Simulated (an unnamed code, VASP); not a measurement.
**One calculation of Li2MgH, two programs**

File INCAR:

```
PREC = Accurate
ENCUT = 520
EDIFF = 1E-6
ISMEAR = 0
SIGMA = 0.1
LREAL = False
LASPH = True
NELM = 100
ALGO = Normal
ISIF = 2
LWAVE = False
LCHARG = True
GGA = PE
LELF = True
LVHAR = True
NBANDS = 12
```

The input KPOINTS:

```
Automatic mesh
0
Gamma
  6 6 4
```

Contents of POSCAR:

```
Li2MgH
1.0
    3.5709396000      0.0000000000      0.0000000000
   -1.7854698000      3.0925244100      0.0000000000
    0.0000000000      0.0000000000      6.3152549800
Li Mg H
2 1 1
Direct
    0.0000000000      0.0000000000      0.0000000000
    0.3333333300      0.6666666700      0.6214221800
    0.0000000000      0.0000000000      0.3964632800
    0.3333333300      0.6666666700      0.9253773600
```

Input for the unnamed code:

```yaml
crystal:
  lattice:
    - [3.5709396, 0.0, 0.0]
    - [-1.7854698, 3.09252441, 0.0]
    - [0.0, 0.0, 6.31525498]
  atoms:
    - { symbol: Li, position: [0.0, 0.0, 0.0] }
    - { symbol: Li, position: [0.33333333, 0.66666667, 0.62142218] }
    - { symbol: Mg, position: [0.0, 0.0, 0.39646328] }
    - { symbol: H, position: [0.33333333, 0.66666667, 0.92537736] }
basis:
  ecutwfc: 420
kpoints:
  mp_grid: { grid: [6, 6, 4] }
hamiltonian:
  xc: pbe
scf:
  occupations: { method: gaussian, width: 0.1 }
  lower_state_search: "off"
output:
  forces: true
  stress: true
  eigenvalues: true
```

Alike in both runs: task single point; functional PBE; k mesh 6 × 6 × 4; occupations gaussian, width 0.1 eV; no spin polarisation.

|  | VASP | unnamed code |
| --- | --- | --- |
| version | VASP 6.6.1 | unnamed code |
| potentials or method | VASP PAW PBE potentials, release 64 (Li_sv, Mg, H) | scalar-relativistic, plane waves, PAW |
| plane-wave cutoff (eV) | 520 | 420 |
| valence electrons in the cell | 9 | 17 |

```tsv
	VASP	unnamed code	unnamed code less VASP
gap on the k mesh at the Fermi level (eV)	none	none	-
rms of the force components (eV/Å)	0.607	0.606	-0.0008
```

Atom by atom the forces differ by 0.001 eV/Å (rms over components). A gap of «none» marks a metal or a gap that the smearing closes. The two sets of potentials don't hold the same shells in valence.

Caveats: forces of over 1 eV/Å show positions far from the minimum, so gaps and moduli don't describe the material at rest.

Time and hardware:

|  | unnamed code | VASP |
| --- | --- | --- |
| wall time | 1.9 s | not given |
| run on | 1 thread | 1 core |
| processor | Arm Neoverse V2 | Intel Xeon Platinum 8488C (Sapphire Rapids) |
| launch command | `dft run input.yaml --threads 1 --pin off --max-ram 2048MiB --backend cpu --events-out ev --progress --plain --runs-dir out` | `mpirun -np 1 vasp_std > vasp.out` |

Each time is that of a single run on a shared host, so it is rough. A run may also have computed things that aren't shown. The unnamed code was a development build. These times show the scale of the cost.
